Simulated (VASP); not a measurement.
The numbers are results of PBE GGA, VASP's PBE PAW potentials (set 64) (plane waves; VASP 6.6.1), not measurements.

A VASP calculation is set up with these files.

**KPOINTS**
```
Automatic mesh
0
Gamma
6 6 2
0 0 0
```

POSCAR:
```
MoS2
1.0
  3.2102760000   0.0000000000   0.0000000000
 -1.6051380000   2.7801810000   0.0000000000
  0.0000000000   0.0000000000  13.2811810000
Mo S
2 4
Cart
  0.0000000000   0.0000000000   3.3202952500
  0.0000000000   0.0000000000   9.9608857500
 -0.0000016051   1.8534549267   4.8840215009
  1.6051396051   0.9267260733   8.3971594991
  1.6051396051   0.9267260733  11.5246120009
 -0.0000016051   1.8534549267   1.7565689991
```

### INCAR
```
# general
SYSTEM  = MoS2
PREC    = Accurate
ENCUT   = 300
LREAL   = F
LASPH   = T

# electronic loop
EDIFF   = 1E-6
NELM    = 100
ALGO    = Normal
LMAXMIX = 4

# smearing
ISMEAR  = 0
SIGMA   = 0.01

# functional
GGA     = PE

# ions
IBRION  = 2
NSW     = 50
ISIF    = 3
EDIFFG  = -0.01

# output
LWAVE   = F
LCHARG  = F
```

POTCAR, in this order: Mo_sv S (PBE.64 set). Program: vasp_std.

Output of the run:

OSZICAR:
```
...
DAV:   1    -0.437137383227E+02   -0.42101E-01   -0.24139E+00   868   0.917E+00    0.183E+00
DAV:   2    -0.436824892527E+02    0.31249E-01   -0.32164E-01  1010   0.343E+00    0.118E+00
DAV:   3    -0.436734859624E+02    0.90033E-02   -0.31985E-02   924   0.917E-01    0.416E-01
DAV:   4    -0.436714549445E+02    0.20310E-02   -0.13520E-02   940   0.540E-01    0.241E-01
DAV:   5    -0.436715079319E+02   -0.52987E-04   -0.51297E-04  1054   0.120E-01    0.137E-01
DAV:   6    -0.436714954567E+02    0.12475E-04   -0.12922E-04  1138   0.609E-02    0.579E-02
DAV:   7    -0.436715006114E+02   -0.51547E-05   -0.44442E-05   917   0.298E-02    0.211E-02
DAV:   8    -0.436715011023E+02   -0.49083E-06   -0.67238E-06   916   0.135E-02
   9 F= -.43671501E+02 E0= -.43671501E+02  d E =-.108876E-02
       N       E                     dE             d eps       ncg     rms          rms(c)
DAV:   1    -0.436824721926E+02   -0.10972E-01   -0.60961E-01   868   0.459E+00    0.857E-01
DAV:   2    -0.436742946574E+02    0.81775E-02   -0.78578E-02   993   0.168E+00    0.570E-01
DAV:   3    -0.436722717211E+02    0.20229E-02   -0.70002E-03   956   0.443E-01    0.206E-01
DAV:   4    -0.436717554178E+02    0.51630E-03   -0.30064E-03   933   0.252E-01    0.101E-01
DAV:   5    -0.436717768384E+02   -0.21421E-04   -0.12807E-04  1086   0.619E-02    0.619E-02
DAV:   6    -0.436717802215E+02   -0.33831E-05   -0.32353E-05  1122   0.310E-02    0.236E-02
DAV:   7    -0.436717805913E+02   -0.36984E-06   -0.15680E-05   875   0.184E-02    0.693E-03
DAV:   8    -0.436717805457E+02    0.45594E-07   -0.20651E-06   660   0.779E-03
  10 F= -.43671781E+02 E0= -.43671781E+02  d E =-.136821E-02
       N       E                     dE             d eps       ncg     rms          rms(c)
DAV:   1    -0.436718328148E+02   -0.52224E-04   -0.76766E-04   918   0.183E-01    0.389E-02
DAV:   2    -0.436718182488E+02    0.14566E-04   -0.15893E-04  1000   0.774E-02    0.249E-02
DAV:   3    -0.436718128490E+02    0.53997E-05   -0.17165E-05   894   0.206E-02    0.707E-03
DAV:   4    -0.436718120294E+02    0.81964E-06   -0.40559E-06   765   0.955E-03
  11 F= -.43671812E+02 E0= -.43671812E+02  d E =-.314837E-04
       N       E                     dE             d eps       ncg     rms          rms(c)
DAV:   1    -0.436720879794E+02   -0.27513E-03   -0.67008E-03   904   0.540E-01    0.113E-01
DAV:   2    -0.436719508207E+02    0.13716E-03   -0.13039E-03   985   0.224E-01    0.719E-02
DAV:   3    -0.436719098983E+02    0.40922E-04   -0.13890E-04   977   0.587E-02    0.214E-02
DAV:   4    -0.436719027768E+02    0.71215E-05   -0.36857E-05   949   0.286E-02    0.129E-02
DAV:   5    -0.436719017301E+02    0.10467E-05   -0.18311E-06   699   0.872E-03    0.931E-03
DAV:   6    -0.436719005282E+02    0.12019E-05   -0.54425E-07   490   0.468E-03    0.223E-03
DAV:   7    -0.436719002550E+02    0.27323E-06   -0.36037E-07   448   0.292E-03
  12 F= -.43671900E+02 E0= -.43671900E+02  d E =-.119709E-03
       N       E                     dE             d eps       ncg     rms          rms(c)
DAV:   1    -0.436728234476E+02   -0.92292E-03   -0.27005E-02   919   0.108E+00    0.230E-01
DAV:   2    -0.436722645486E+02    0.55890E-03   -0.53686E-03  1000   0.452E-01    0.144E-01
DAV:   3    -0.436721003167E+02    0.16423E-03   -0.58537E-04   992   0.120E-01    0.409E-02
DAV:   4    -0.436720736439E+02    0.26673E-04   -0.14736E-04   928   0.572E-02    0.247E-02
DAV:   5    -0.436720717947E+02    0.18492E-05   -0.77802E-06   946   0.170E-02    0.181E-02
DAV:   6    -0.436720695828E+02    0.22120E-05   -0.27538E-06   798   0.944E-03    0.420E-03
DAV:   7    -0.436720688578E+02    0.72500E-06   -0.11016E-06   553   0.590E-03
  13 F= -.43672069E+02 E0= -.43672069E+02  d E =-.288312E-03
       N       E                     dE             d eps       ncg     rms          rms(c)
DAV:   1    -0.436753747992E+02   -0.33052E-02   -0.10773E-01   912   0.217E+00    0.460E-01
DAV:   2    -0.436731282964E+02    0.22465E-02   -0.21396E-02   985   0.904E-01    0.288E-01
DAV:   3    -0.436724820265E+02    0.64627E-03   -0.23339E-03   985   0.240E-01    0.823E-02
DAV:   4    -0.436723768745E+02    0.10515E-03   -0.59341E-04   928   0.114E-01    0.492E-02
DAV:   5    -0.436723735904E+02    0.32841E-05   -0.32167E-05  1130   0.343E-02    0.362E-02
DAV:   6    -0.436723694166E+02    0.41738E-05   -0.11117E-05  1011   0.179E-02    0.870E-03
DAV:   7    -0.436723676088E+02    0.18078E-05   -0.44929E-06   875   0.109E-02    0.223E-03
DAV:   8    -0.436723676341E+02   -0.25311E-07   -0.22562E-07   532   0.295E-03
  14 F= -.43672368E+02 E0= -.43672368E+02  d E =-.587088E-03
       N       E                     dE             d eps       ncg     rms          rms(c)
DAV:   1    -0.436847989951E+02   -0.12431E-01   -0.42952E-01   912   0.433E+00    0.920E-01
DAV:   2    -0.436758479458E+02    0.89510E-02   -0.85780E-02   985   0.181E+00    0.577E-01
DAV:   3    -0.436732524804E+02    0.25955E-02   -0.94314E-03   985   0.483E-01    0.165E-01
DAV:   4    -0.436728320501E+02    0.42043E-03   -0.24232E-03   928   0.229E-01    0.979E-02
DAV:   5    -0.436728275021E+02    0.45480E-05   -0.13081E-04  1108   0.687E-02    0.728E-02
DAV:   6    -0.436728194989E+02    0.80032E-05   -0.44290E-05  1153   0.361E-02    0.185E-02
DAV:   7    -0.436728150781E+02    0.44208E-05   -0.18169E-05   987   0.214E-02    0.466E-03
DAV:   8    -0.436728152360E+02   -0.15791E-06   -0.83773E-07   602   0.482E-03
  15 F= -.43672815E+02 E0= -.43672815E+02  d E =-.103469E-02
       N       E                     dE             d eps       ncg     rms          rms(c)
DAV:   1    -0.437207648971E+02   -0.47950E-01   -0.17065E+00   912   0.862E+00    0.184E+00
DAV:   2    -0.436854101108E+02    0.35355E-01   -0.34412E-01   985   0.364E+00    0.116E+00
DAV:   3    -0.436748532731E+02    0.10557E-01   -0.38389E-02   985   0.973E-01    0.334E-01
DAV:   4    -0.436731635292E+02    0.16897E-02   -0.10005E-02   944   0.458E-01    0.195E-01
DAV:   5    -0.436731537179E+02    0.98113E-05   -0.55652E-04  1140   0.141E-01    0.146E-01
DAV:   6    -0.436731412270E+02    0.12491E-04   -0.16991E-04  1161   0.709E-02    0.409E-02
DAV:   7    -0.436731312340E+02    0.99931E-05   -0.69785E-05   987   0.417E-02    0.101E-02
DAV:   8    -0.436731318267E+02   -0.59277E-06   -0.39161E-06   889   0.944E-03
  16 F= -.43673132E+02 E0= -.43673132E+02  d E =-.135128E-02
       N       E                     dE             d eps       ncg     rms          rms(c)
DAV:   1    -0.436731934221E+02   -0.62188E-04   -0.10531E-03   868   0.224E-01    0.434E-02
DAV:   2    -0.436731766507E+02    0.16771E-04   -0.53525E-05   938   0.429E-02    0.146E-02
DAV:   3    -0.436731723582E+02    0.42925E-05   -0.10274E-05  1001   0.184E-02    0.698E-03
DAV:   4    -0.436731709691E+02    0.13890E-05   -0.99333E-07   525   0.563E-03    0.315E-03
DAV:   5    -0.436731697545E+02    0.12146E-05   -0.51594E-07   476   0.406E-03    0.147E-03
DAV:   6    -0.436731694156E+02    0.33890E-06   -0.11615E-07   469   0.202E-03
  17 F= -.43673169E+02 E0= -.43673169E+02  d E =-.375889E-04
       N       E                     dE             d eps       ncg     rms          rms(c)
DAV:   1    -0.436734574350E+02   -0.28768E-03   -0.94961E-03   868   0.672E-01    0.128E-01
DAV:   2    -0.436732893523E+02    0.16808E-03   -0.49725E-04   945   0.129E-01    0.459E-02
DAV:   3    -0.436732521836E+02    0.37169E-04   -0.90286E-05  1004   0.555E-02    0.217E-02
DAV:   4    -0.436732441795E+02    0.80041E-05   -0.10916E-05  1065   0.174E-02    0.115E-02
DAV:   5    -0.436732398544E+02    0.43251E-05   -0.34124E-06   715   0.104E-02    0.408E-03
DAV:   6    -0.436732386758E+02    0.11787E-05   -0.86474E-07   504   0.567E-03    0.221E-03
DAV:   7    -0.436732383950E+02    0.28078E-06   -0.17452E-07   469   0.268E-03
  18 F= -.43673238E+02 E0= -.43673238E+02  d E =-.106568E-03
```

**OUTCAR**
```
------------------------ aborting loop because EDIFF is reached ----------------------------------------
  FORCE on cell =-STRESS in cart. coord.  units (eV):
  Direction    XX          YY          ZZ          XY          YZ          ZX
  --------------------------------------------------------------------------------------
  Total        0.0296659      0.0296660     -0.0381683      0.0000000     -0.0000000      0.0000000
  in kB        0.3989180      0.3989181     -0.5132488      0.0000000     -0.0000000      0.0000000
  external PRESSURE =       0.0948624 kB  Pullay stress =       0.0000000 kB
  volume of cell :      119.15
      direct lattice vectors                 reciprocal lattice vectors
     3.180964988 -0.000000000  0.000000000     0.314370012  0.181501583 -0.000000000
    -1.590482494  2.754796907 -0.000000000     0.000000000  0.363003166  0.000000000
     0.000000000 -0.000000000 13.596799368    -0.000000000  0.000000000  0.073546720
 POSITION                                       TOTAL-FORCE (eV/Angst)
 -----------------------------------------------------------------------------------
      0.00000      0.00000      3.39920         0.000000     -0.000000     -0.000000
     -1.59048      2.75480     10.19760         0.000000      0.000000      0.000000
     -0.00000      1.83653      4.96235         0.000000      0.000000     -0.004420
      1.59048      0.91826      8.63445        -0.000000     -0.000000      0.004420
      1.59048      0.91826     11.76075        -0.000000     -0.000000     -0.004420
     -0.00000      1.83653      1.83605         0.000000      0.000000      0.004420
 -----------------------------------------------------------------------------------
    total drift:                               -0.000000      0.000000      0.000000
  FREE ENERGIE OF THE ION-ELECTRON SYSTEM (eV)
  ---------------------------------------------------
  free  energy   TOTEN  =       -43.6732383950 eV

  energy  without entropy=      -43.6732383950  energy(sigma->0) =      -43.67323839

 reached required accuracy - stopping structural energy minimisation
```
(Selected blocks of OUTCAR.)

### CONTCAR
```
MoS2
   1.00000000000000
     3.1809649883422084   -0.0000000000000000    0.0000000000000000
    -1.5904824941711042    2.7547969074957317   -0.0000000000000000
     0.0000000000000000   -0.0000000000000000   13.5967993680226424
  Mo              S
     2     4
Direct
     0.0000000000000000    0.0000000000000000    0.2500000000000000
     0.0000000000000000    1.0000000000000000    0.7500000000000000
     0.3333330000000032    0.6666669999999968    0.3649645075622730
     0.6666669999999968    0.3333330000000032    0.6350354924377271
     0.6666669999999968    0.3333330000000032    0.8649645075622729
     0.3333330000000032    0.6666669999999968    0.1350354924377270
```

At this cut-off the stress carries a Pulay error, which pulls relaxed volumes low. PBE also lacks the dispersion forces that hold the layers together, so the relaxed c and the gap between layers aren't reliable.

The structure comes from a computed database's MoS2 entry. Its layers are stacked with Mo directly above Mo, unlike natural 2H-MoS2, where Mo sits above S; how it stands against other phases isn't given here. This run relaxes it. Symmetry was kept, so distortions that lower it aren't found. The run is one of a series of settings (EDIFFG = -0.01, IBRION = 2, ISIF = 3, NSW = 50 against the base run), some of them coarse on purpose.
